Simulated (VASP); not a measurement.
# GeCl2 in VASP: a series of runs, part 2 of 2

VASP 6.6.1. Earlier steps stand in the parts before.

## 4. Single point, PBE+D3(BJ)

This run uses another cell than the first one, of 76.82 Å³/atom, 0.579 times its volume.

Input file INCAR:

```
PREC = Accurate
ENCUT = 520
EDIFF = 1E-6
ISMEAR = 0
SIGMA = 0.1
LREAL = F
LASPH = T
NELM = 100
ALGO = Fast
ISIF = 2
LWAVE = F
LCHARG = F
LDIPOL = T
IDIPOL = 3
DIPOL = 0.5 0.5 0.500
GGA = PE
IVDW = 12
NBANDS = 21
```

Input file KPOINTS:

```
regular mesh
0
Gamma
  9 9 1
```

Input file POSCAR:

```
GeCl2
1.0
    2.8837712000      0.0000000000      0.0000000000
   -1.4418856000      2.4974191179      0.0000000000
    0.0000000000      0.0000000000     32.0000000000
Ge Cl
1 2
Direct
    0.0000000000      0.0000000000      0.5000000000
    0.3333333333      0.6666666667      0.5423023007
    0.3333333333      0.6666666667      0.4576976993
```

Potentials or basis: VASP PAW PBE potentials, release 64 (Ge_d, Cl).

Launch:

```
> cat potpaw_PBE.64/Ge_d/POTCAR potpaw_PBE.64/Cl/POTCAR > POTCAR
> mpirun -np 1 vasp_std > vasp.out
```

OUTCAR:

```text
PREC = Accurate
   ENCUT = 520
   EDIFF = 1E-6
   ISMEAR = 0
   LREAL = F
   LASPH = T
   NELM = 100
   ISIF = 2
   GGA = PE
   IVDW = 12
 IVDW          = 12

 ion  position               nearest neighbor table
   1  0.000  0.000  0.500-   2 2.15   3 2.15   2 2.15   3 2.15   2 2.15   3 2.15
   2  0.333  0.667  0.542-   1 2.15   1 2.15   1 2.15
   3  0.333  0.667  0.458-   1 2.15   1 2.15   1 2.15

  LATTYP: Found a hexagonal cell.
 ALAT       =     2.8837712000
 C/A-ratio  =    11.0965807551

  Lattice vectors:

 A1 = (   2.8837712000,   0.0000000000,   0.0000000000)
 A2 = (  -1.4418856000,   2.4974191179,   0.0000000000)
 A3 = (   0.0000000000,   0.0000000000,  32.0000000000)

Analysis of symmetry for initial positions (statically):
=====================================================================
 Subroutine PRICEL returns:
 Original cell was already a primitive cell.

 Routine SETGRP: Setting up the symmetry group for a
 hexagonal supercell.

 Subroutine GETGRP returns: Found 12 space group operations
 (whereof 12 operations were pure point group operations)
 out of a pool of 24 trial point group operations.

The static configuration has the point symmetry D_3h.

Analysis of symmetry for dynamics (positions and initial velocities):
=====================================================================
 Subroutine PRICEL returns:
 Original cell was already a primitive cell.

 Routine SETGRP: Setting up the symmetry group for a
 hexagonal supercell.

 Subroutine GETGRP returns: Found 12 space group operations
 (whereof 12 operations were pure point group operations)
 out of a pool of 24 trial point group operations.

The dynamic configuration has the point symmetry D_3h.

 Subroutine INISYM returns: Found 12 space group operations
 (whereof 12 operations are pure point group operations),
 and found     1 'primitive' translations

----------------------------------------------------------------------------------------

                                     Primitive cell

  volume of cell :     230.4635

  direct lattice vectors                    reciprocal lattice vectors
     2.883771200  0.000000000  0.000000000     0.346768149  0.200206684  0.000000000
    -1.441885600  2.497419118  0.000000000     0.000000000  0.400413368  0.000000000
     0.000000000  0.000000000 32.000000000     0.000000000  0.000000000  0.031250000

  length of vectors
     2.883771200  2.883771200 32.000000000     0.400413368  0.400413368  0.031250000

  position of ions in fractional coordinates (direct lattice)
     0.000000000  0.000000000  0.500000000
     0.333333333  0.666666667  0.542302301
     0.333333333  0.666666667  0.457697699

  ion indices of the primitive-cell ions
   primitive index   ion index
                 1           1
                 2           2
                 3           3

----------------------------------------------------------------------------------------

 KPOINTS: regular mesh

[... 28 lines left out ...]
  0.444444  0.000000  0.000000      6.000000
  0.111111  0.111111  0.000000      6.000000
  0.222222  0.111111  0.000000     12.000000
  0.333333  0.111111  0.000000     12.000000
  0.444444  0.111111  0.000000      6.000000
  0.222222  0.222222  0.000000      6.000000
  0.333333  0.222222  0.000000     12.000000
  0.333333  0.333333  0.000000      2.000000
   k-points           NKPTS =     12   k-points in BZ     NKDIM =     12   number of bands    NBANDS=     21
   number of dos      NEDOS =    301   number of ions     NIONS =      3
   total plane-waves  NPLWV = 138240
   dimension x,y,z NGX =    24 NGY =   24 NGZ =  240
   dimension x,y,z NGXF=    48 NGYF=   48 NGZF=  480
   ions per type =               1   2
   NGX,Y,Z   is equivalent  to a cutoff of  13.84, 13.84, 12.47 a.u.
   NGXF,Y,Z  is equivalent  to a cutoff of  27.67, 27.67, 24.94 a.u.
 SYSTEM =  unknown system
   PREC   = accura    normal or accurate (medium, high low for compatibility)
   ISTART =      0    job   : 0-new  1-cont  2-samecut
   ICHARG =      2    charge: 1-file 2-atom 10-const
   ISPIN  =      1    spin polarized calculation?
   LNONCOLLINEAR =      F non collinear calculations
   LSORBIT =      F    spin-orbit coupling
   LASPH  =      T    aspherical Exc in radial PAW
   ENCUT  =  520.0 eV  38.22 Ry    6.18 a.u.   5.36  5.36 59.50*2*pi/ulx,y,z
   NELM   =    100;   NELMIN=  2; NELMDL= -5     # of ELM steps
   EDIFF  = 0.1E-05   stopping-criterion for ELM
   LREAL  =      F    real-space projection
   EDIFFG = 0.1E-04   stopping-criterion for IOM
   NSW    =      0    number of steps for IOM
   IBRION =     -1    ionic relax: 0-MD 1-quasi-New 2-CG
   NFREE  =      0    steps in history (QN), initial steepest desc. (CG)
   ISIF   =      2    stress and relaxation
   ISYM   =      2    0-nonsym 1-usesym 2-fastsym
   POTIM  = 0.5000    time-step for ionic-motion
   TEBEG  =    0.0;   TEEND  =   0.0 temperature during run
   PSTRESS=    0.0 pullay stress
   NELECT =      28.0000    total number of electrons
   NUPDOWN=      -1.0000    fix difference up-down
   EMIN   =  10.00;   EMAX   =-10.00  energy-range for DOS
   EFERMI =   0.00;   METHOD = LEGACY
   ISMEAR =     0;   SIGMA  =   0.10  broadening in eV -4-tet -1-fermi 0-gaus
   EFERMI_NEDOS =   21; number of points for ismear=-14 and -15
   IALGO  =     68    algorithm
   IMIX   =      4    mixing-type and parameters
     AMIX     =   0.40;   BMIX     =  1.00
     AMIX_MAG =   1.60;   BMIX_MAG =  1.00
  volume/ion in A,a.u.               =      76.82       518.41
  Fermi-wavevector in a.u.,A,eV,Ry     =   0.810824  1.532236  8.944961  0.657436
  Thomas-Fermi vector in A             =   1.920071
   LORBIT       =      0    0 simple, 1 ext, 2 COOP (PROOUT), +10 PAW based schemes
   GGA     = PE    functional components
   LHFCALC =     F    Hartree Fock is set to
   AEXX    =    0.0000 exact exchange contribution
   IVDW    =    12    specifies the selected vdW correction
   LEPSILON=     F    determine dielectric tensor
   LRPA    =     F    only Hartree local field effects (RPA)
 non-spin polarized calculation
 RMM-DIIS sequential band-by-band and
 Gauss-broadening in eV      SIGMA  =   0.10
  energy-cutoff  :      520.00
  volume of cell :      230.46
 maximum number of plane-waves:      6299
 NGX is ok and might be reduce to    24
   NGX = 11   NGY = 11   NGZ =119

 dipolmoment           0.000000      0.000000      0.000000 electrons x Angstroem

 number of electron      28.0000000 magnetization

 dipolmoment           0.000000      0.000000     -0.000000 electrons x Angstroem

 Free energy of the ion-electron system (eV)
  ---------------------------------------------------
  ext. energy  EPLUGINS =         0.00000000
  ---------------------------------------------------
  free energy    TOTEN  =        -2.12658996 eV

  energy without entropy =       -2.11802143  energy(sigma->0) =       -2.12230569

 E-fermi :  -0.3441     XC(G=0):  -2.4501

 val. band max:       -0.3826913191   @ k =   0.3333   0.0000   0.0000
 cond. band min:      -0.2445927616   @ k =   0.1111   0.0000   0.0000
 fundamental gap:      0.1380985575
 Fermi energy:        -0.3441077633

 k-point     1 :       0.0000    0.0000    0.0000
  band No.  band energies     occupation
      1     -27.2920      2.00000
      2     -27.2632      2.00000
      3     -27.2632      2.00000
      4     -27.2334      2.00000
      5     -27.2334      2.00000
      6     -24.0768      2.00000
[... 277 lines left out ...]
     20       7.2963      0.00000
     21       7.9778      0.00000

------------------------ aborting loop because EDIFF is reached ----------------------------------------

 vacuum level on the upper side and lower side of the slab       (xc-potential included)        -0.116        -0.116

 Edisp (eV)   -0.85250

 E8    (eV) :    -0.3454

  FORCE on cell =-STRESS in cart. coord.  units (eV):
  Direction    XX          YY          ZZ          XY          YZ          ZX
  --------------------------------------------------------------------------------------
  -------------------------------------------------------------------------------------
  Total      22.08760    22.08760    27.30121     0.00000     0.00000    -0.00000
  in kB     153.55247   153.55247   189.79743     0.00000     0.00000    -0.00000
  external pressure =      165.63 kB  Pullay stress =        0.00 kB

 VOLUME and BASIS-vectors are now :
 -----------------------------------------------------------------------------
  energy-cutoff  :      520.00
  volume of cell :      230.46
      direct lattice vectors                 reciprocal lattice vectors
     2.883771200  0.000000000  0.000000000     0.346768149  0.200206684  0.000000000
    -1.441885600  2.497419118  0.000000000     0.000000000  0.400413368  0.000000000
     0.000000000  0.000000000 32.000000000     0.000000000  0.000000000  0.031250000

 POSITION                                       TOTAL-FORCE (eV/Angst)
 -----------------------------------------------------------------------------------
      0.00000      0.00000     16.00000         0.000000      0.000000      0.000000
     -0.00000      1.66495     17.35367        -0.000000      0.000000     10.096880
     -0.00000      1.66495     14.64633         0.000000     -0.000000    -10.096880
 -----------------------------------------------------------------------------------
    total drift:                               -0.000000      0.000000     -0.000000

  FREE ENERGIE OF THE ION-ELECTRON SYSTEM (eV)
  ---------------------------------------------------
  free  energy   TOTEN  =        -2.9790884910 eV

  energy  without entropy=       -2.9705199655  energy(sigma->0) =       -2.97480423

 vacuum level on the upper side and lower side of the slab         2.482         2.482
```

stdout:

```text
POSCAR found type information on POSCAR GeCl
 POSCAR found :  2 types and       3 ions
 scaLAPACK will be used
 LDA part: xc-table for (Slater+PW92), standard interpolation
 POSCAR, INCAR and KPOINTS ok, starting setup
 FFT: planning ... GRIDC
 FFT: planning ... GRID_SOFT
 FFT: planning ... GRID
 WAVECAR not read
 entering main loop
```

Wall time 2.8 min (1 thread of Intel Xeon Platinum 8488C (Sapphire Rapids), shared host); peak memory 0.35 GiB.

What came out:

| Item | Value |
| --- | --- |
| Free energy | -2.9791 eV |
| Largest force | 10.097 eV/Å |
| Band gap on the k mesh | none (metal or under the smearing width) |
| Dispersion energy per atom | -0.284 eV |

Forces on the atoms (eV/Å):
```
Ge    0.000   0.000   0.000
Cl    0.000   0.000  10.097
Cl    0.000   0.000 -10.097
```
